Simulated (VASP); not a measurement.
A 62-atom supercell of MgO (rock salt) holds Mg vacancy with a neighbouring O vacancy in charge state +0. It is relaxed twice with PBE, with the total moment held at 0 and at 2 μB. All values below come from HSE06 screened hybrid, VASP's PBE PAW potentials (set 64) (plane waves; VASP). Numerical set-up: PREC = Normal, LREAL = Auto, ISYM = 0, EDIFF = 1E-5, 400 eV cut-off, 1×1×1 Γ-centred mesh, Gaussian smearing of 0.050 eV, potentials Mg O.

The supercell is sampled at Γ alone, which is coarse: total energies, pressure and levels can be off, energies of defects by several tenths of an eV.

### Question
Which spin state lies lower, and by how much?

### Answer
The state with 0 μB lies lower, by 3.09 eV.

The cell is a supercell with a defect, built from MgO (rock salt). The cell's shape and the atoms' positions come from PBE relaxations; the HSE06 energies are single points at these geometries.
